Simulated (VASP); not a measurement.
# CS2 in VASP: further runs, part 2 of 2

VASP 6.6.1. The steps go on from the part before.

### 4 Single point, PBE+D3(BJ)

Input file INCAR:

```
SYSTEM = CS2
PREC = Accurate
ENCUT = 520
EDIFF = 1E-6
ISMEAR = -1
SIGMA = 0.05
LREAL = Auto
LASPH = .TRUE.
NELM = 100
ALGO = Fast
ISIF = 2
LWAVE = .FALSE.
LCHARG = .FALSE.
GGA = PE
IVDW = 12
NBANDS = 82
```

Input file KPOINTS:

```
regular mesh
0
G
  1 1 1
  0 0 0
```

Input file POSCAR:

```
CS2
1.0
    9.5828400000      0.0000000000      0.0000000000
    0.0000000000      9.5828400000      0.0000000000
    0.0000000000      0.0000000000      9.5828400000
S C
16 8
Direct
    0.0525418352      0.9789373505      0.8745841525
    0.2292848467      0.7293558068      0.7588355853
    0.3847398057      0.5015423403      0.4033877222
    0.5060817044      0.5280063113      0.1046349516
    0.8592129264      0.9170976454      0.5108506455
    0.5495656820      0.8192039103      0.5581748208
    0.6904529346      0.4740348373      0.7272165663
    0.7534092190      0.2401584499      0.9344933235
    0.8872317601      0.6413443196      0.0489938265
    1.1221725501      0.4300082230      0.1112926857
    0.3142492205      0.9059735945      0.1794875006
    0.6371597564      0.9352029252      0.1582620601
    0.7497777277      0.3081341231      0.3589019539
    0.9476940030      0.5443688927      0.4625246795
    0.1458127236      0.3488944822      0.7470958505
    0.4100037150      0.1826494025      0.6529170893
    0.1471693152      0.8605382121      0.8162715855
    0.4410174854      0.5213172713      0.2519607966
    0.7049371585      0.8682812193      0.5328900409
    0.7106139725      0.3628673754      0.8451669860
    1.0071335846      0.5361980373      0.0713984581
    0.4756210059      0.9144053329      0.1731323908
    0.8570528152      0.4269193684      0.4042851597
    0.2828806492      0.2688868853      0.7006065008
```

Potentials or basis: VASP PAW PBE potentials, release 64 (S, C).

Started as:

```bash
$ cat potpaw_PBE.64/S/POTCAR potpaw_PBE.64/C/POTCAR > POTCAR
$ mpirun -np 1 vasp_gam > vasp.out
```

OUTCAR:

```text
SYSTEM = CS2
   PREC = Accurate
   ENCUT = 520
   EDIFF = 1E-6
   ISMEAR = -1
   LREAL = Auto
   LASPH = .TRUE.
   NELM = 100
   ISIF = 2
   GGA = PE
   IVDW = 12
 IVDW          = 12

 ion  position               nearest neighbor table
   1  0.053  0.979  0.875-  17 1.56
   2  0.229  0.729  0.759-  17 1.58
   3  0.385  0.502  0.403-  18 1.56
   4  0.506  0.528  0.105-  18 1.54
   5  0.859  0.917  0.511-  19 1.56
   6  0.550  0.819  0.558-  19 1.58
[... 8 lines left out ...]
  15  0.146  0.349  0.747-  24 1.58
  16  0.410  0.183  0.653-  24 1.54
  17  0.147  0.861  0.816-   1 1.56   2 1.58
  18  0.441  0.521  0.252-   4 1.54   3 1.56
  19  0.705  0.868  0.533-   5 1.56   6 1.58
  20  0.711  0.363  0.845-   8 1.51   7 1.57
  21  0.007  0.536  0.071-   9 1.54  10 1.55
  22  0.476  0.914  0.173-  11 1.55  12 1.57
  23  0.857  0.427  0.404-  14 1.53  13 1.59
  24  0.283  0.269  0.701-  16 1.54  15 1.58

  LATTYP: Found a simple cubic cell.
 ALAT       =     9.5828400000

  Lattice vectors:

 A1 = (   9.5828400000,   0.0000000000,   0.0000000000)
[... 203 lines left out ...]
 fundamental gap:      3.1723923524
 Fermi energy:        -0.8632960986

 k-point     1 :       0.0000    0.0000    0.0000
  band No.  band energies     occupation
      1     -17.2729      2.00000
      2     -17.1217      2.00000
      3     -17.0769      2.00000
      4     -17.0572      2.00000
      5     -17.0399      2.00000
      6     -17.0173      2.00000
[... 68 lines left out ...]
     75       1.5620      0.00000
     76       1.6073      0.00000
 [bands above 76 left out]

------------------------ aborting loop because EDIFF is reached ----------------------------------------

 Edisp (eV)   -2.60733

 E8    (eV) :    -0.8726

  FORCE on cell =-STRESS in cart. coord.  units (eV):
  Direction    XX          YY          ZZ          XY          YZ          ZX
  --------------------------------------------------------------------------------------
  -------------------------------------------------------------------------------------
  Total      -4.74570    -0.56517    -0.05809    -1.58000    -2.30401     1.45432
  in kB      -8.64029    -1.02898    -0.10577    -2.87664    -4.19481     2.64782
  external pressure =       -3.26 kB  Pullay stress =        0.00 kB

 VOLUME and BASIS-vectors are now :
 -----------------------------------------------------------------------------
  energy-cutoff  :      520.00
  volume of cell :      880.00
      direct lattice vectors                 reciprocal lattice vectors
     9.582840000  0.000000000  0.000000000     0.104353198  0.000000000  0.000000000
     0.000000000  9.582840000  0.000000000     0.000000000  0.104353198  0.000000000
     0.000000000  0.000000000  9.582840000     0.000000000  0.000000000  0.104353198

 POSITION                                       TOTAL-FORCE (eV/Angst)
 -----------------------------------------------------------------------------------
      0.50350      9.38100      8.38100         0.209660      0.101288     -0.085416
      2.19720      6.98930      7.27180        -0.368123      0.940053      0.338111
      3.68690      4.80620      3.86560        -0.108385      0.148755     -0.065534
      4.84970      5.05980      1.00270         0.113436      0.210062     -0.547404
      8.23370      8.78840      4.89540        -0.430643     -0.095376      0.022710
      5.26640      7.85030      5.34890         1.058958      0.339395     -0.206030
[... 16 lines left out ...]
      8.21300      4.09110      3.87420        -1.987279     -1.922476     -0.506048
      2.71080      2.57670      6.71380        -1.614192      0.631317      0.426405
 -----------------------------------------------------------------------------------
    total drift:                                0.007936     -0.009654      0.002778

  FREE ENERGIE OF THE ION-ELECTRON SYSTEM (eV)
  ---------------------------------------------------
  free  energy   TOTEN  =      -135.5132859056 eV

  energy  without entropy=     -135.5132859056  energy(sigma->0) =     -135.51328591
```

OSZICAR:

```text
N       E                     dE             d eps       ncg     rms          rms(c)
DAV:   1     0.111075372874E+04    0.11108E+04   -0.56509E+04   164   0.133E+03
DAV:   2     0.795925900870E+01   -0.11028E+04   -0.10707E+04   222   0.259E+02
DAV:   3    -0.137429677439E+03   -0.14539E+03   -0.14390E+03   200   0.102E+02
[... 11 lines left out ...]
RMM:  15    -0.132905976035E+03    0.36274E-04   -0.63533E-05   194   0.212E-02    0.129E-02
RMM:  16    -0.132905963344E+03    0.12691E-04   -0.81672E-05   208   0.203E-02    0.193E-02
RMM:  17    -0.132905962005E+03    0.13389E-05   -0.98632E-06   177   0.924E-03    0.872E-03
RMM:  18    -0.132905961621E+03    0.38363E-06   -0.10233E-05   175   0.693E-03    0.627E-03
RMM:  19    -0.132905960871E+03    0.75010E-06   -0.55720E-06   167   0.550E-03
   1 F= -.13551329E+03 E0= -.13551329E+03  d E =-.341384E-10
```

Run time: 2 min. Hardware: 1 thread of Intel Xeon Platinum 8259CL at 2.50GHz (Skylake/Cascade Lake), shared host; peak memory 0.73 GiB.

What came out:

```yaml
Free_energy: -135.5133 eV
Pressure: -0.3 GPa
Largest_force: 2.811 eV/Å
Band_gap_on_the_k_mesh: 3.17 eV, direct
Dispersion_energy_per_atom: -0.109 eV
```

Forces in eV/Å, atoms in the order of the input:
```
S    0.210  0.101 -0.085
S   -0.368  0.940  0.338
S   -0.108  0.149 -0.066
S    0.113  0.210 -0.547
S   -0.431 -0.095  0.023
S    1.059  0.339 -0.206
S   -0.380  0.160  0.452
S    0.330 -1.766  1.872
S   -0.497  0.485 -0.319
S    0.332 -0.258 -0.131
S   -0.230 -0.195  0.131
S   -0.399 -0.221  0.160
S    1.081  0.968  0.224
S    0.946  0.940  0.284
S    1.032 -0.412 -0.294
S    0.562 -0.257 -0.144
C    0.161 -1.054 -0.317
C    0.002 -0.345  0.626
C   -0.604 -0.188  0.190
C    0.030  1.597 -2.302
C    0.119 -0.227  0.476
C    0.640  0.419 -0.284
C   -1.987 -1.922 -0.506
C   -1.614  0.631  0.426
```

Levels at points of the mesh, in eV from the valence-band top:
| k point | band 62 | band 63 | band 64 | band 65 | band 66 | band 67 |
| --- | --- | --- | --- | --- | --- | --- |
| (0.00, 0.00, 0.00) | -0.16 | -0.09 | 0.00 | 3.17 | 3.19 | 3.30 |

A hybrid or GW would open this gap; PBE tends to underestimate it.
